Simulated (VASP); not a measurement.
Method: PBE GGA, VASP's PBE PAW potentials (set 64) (plane waves; VASP).

VASP ran on this input.

POSCAR:
```
HgTe
1
    0.0000000000     3.3273268960     3.3273268960
    3.3273268960     0.0000000000     3.3273268960
    3.3273268960     3.3273268960     0.0000000000
Hg Te
1 1
Direct
  0.0000000000   0.0000000000   0.0000000000
  0.2500000000   0.2500000000   0.2500000000
```

**INCAR**
```
LREAL  =  .False.   ! projection in real space or not
NELM  =  100   ! most electronic steps
EDIFF  =  1E-6   ! SCF stop (eV)
LASPH  =  .True.
LMAXMIX  =  6   ! l cut-off of mixed one-centre charges
LCHARG  =  .False.
ALGO  =  Normal
LWAVE  =  .False.
PREC  =  Accurate
GGA  =  PE   ! PBE
ICHARG  =  11   ! fixed density
ISMEAR  =  0
ENCUT  =  520   ! plane-wave cut-off (eV)
SYSTEM  =  HgTe
SIGMA  =  0.05
```

File KPOINTS:
```
k-points along high-symmetry lines
15
Line-mode
Reciprocal
  0.000000   0.000000   0.000000 ! GAMMA
 -0.500000  -0.500000   0.000000 ! X

 -0.500000  -0.500000   0.000000 ! X
 -0.375000  -0.375000   0.250000 ! U

 -0.375000   0.000000   0.375000 ! K
  0.000000   0.000000   0.000000 ! GAMMA

  0.000000   0.000000   0.000000 ! GAMMA
 -0.000000  -0.000000   0.500000 ! L

 -0.000000  -0.000000   0.500000 ! L
 -0.500000  -0.250000   0.250000 ! W

 -0.500000  -0.250000   0.250000 ! W
 -0.500000  -0.500000   0.000000 ! X
```

POTCAR, in this order: Hg Te (PBE.64 set). Program: vasp_std. Read from the step before: CHGCAR.

The resulting files:

File OSZICAR:
```
       N       E                     dE             d eps       ncg     rms          rms(c)
DAV:   1     0.107136563522E+03    0.10714E+03   -0.80748E+03  2348   0.118E+03
DAV:   2     0.165864007336E+01   -0.10548E+03   -0.10017E+03  2605   0.267E+02
DAV:   3    -0.275331832879E+01   -0.44120E+01   -0.43689E+01  2770   0.551E+01
DAV:   4    -0.279978983836E+01   -0.46472E-01   -0.45902E-01  3299   0.523E+00
DAV:   5    -0.280001750119E+01   -0.22766E-03   -0.22764E-03  2815   0.316E-01
DAV:   6    -0.280002377679E+01   -0.62756E-05   -0.62758E-05  3297   0.370E-02
DAV:   7    -0.280002384206E+01   -0.65271E-07   -0.65145E-07  2218   0.279E-03
   1 F= -.28000238E+01 E0= -.27983803E+01  d E =-.328716E-02
```

### OUTCAR
```
 val. band max:        2.2227937493   @ k =   0.0000   0.0000   0.0000

 cond. band min:       2.3158142563   @ k =   0.0000   0.0000   0.0357



 k-point     1 :       0.0000    0.0000    0.0000
  band No.  band energies     occupation
      1      -9.1790      2.00000
      2      -4.6650      2.00000
      3      -4.6650      2.00000
      4      -4.6650      2.00000
      5      -4.2355      2.00000
      6      -4.2355      2.00000
      7       1.2927      2.00000
      8       2.2228      1.48722
      9       2.2228      1.48722
     10       2.2228      1.48722
     11       6.5950      0.00000
     12       6.5950      0.00000
     13       6.5950      0.00000

 k-point     2 :      -0.0357   -0.0357    0.0000
  band No.  band energies     occupation
      1      -9.1718      2.00000
      2      -4.6637      2.00000
      3      -4.6621      2.00000
      4      -4.6621      2.00000
      5      -4.2365      2.00000
      6      -4.2348      2.00000
      7       1.1390      2.00000
      8       2.1879      1.89958
      9       2.1879      1.89958
     10       2.3753      0.00025
     11       6.5151      0.00000
     12       6.6422      0.00000
     13       6.6422      0.00000

 k-point     3 :      -0.0714   -0.0714    0.0000
  band No.  band energies     occupation
      1      -9.1504      2.00000
      2      -4.6598      2.00000
      3      -4.6535      2.00000
      4      -4.6535      2.00000
      5      -4.2395      2.00000
      6      -4.2330      2.00000
      7       0.8204      2.00000
      8       2.0882      1.99999
      9       2.0882      1.99999
     10       2.6883      0.00000
     11       6.3198      0.00000
     12       6.7789      0.00000
     13       6.7789      0.00000

 k-point     4 :      -0.1071   -0.1071    0.0000
  band No.  band energies     occupation
      1      -9.1157      2.00000
      2      -4.6526      2.00000
      3      -4.6394      2.00000
      4      -4.6394      2.00000
...
```

The density is held fixed in this step, so its total energy and stress have no physical meaning. Unless said otherwise, spin-orbit coupling is left out, though it shifts the bands of the heavy elements here. The valence and conduction bands touch at Γ, so there is no gap: the difference between the two band edges printed at the top of OUTCAR only reflects the spacing of the k-points.

The compound is HgTe in the zinc blende structure. It was relaxed first, which changed the volume by +9 %.
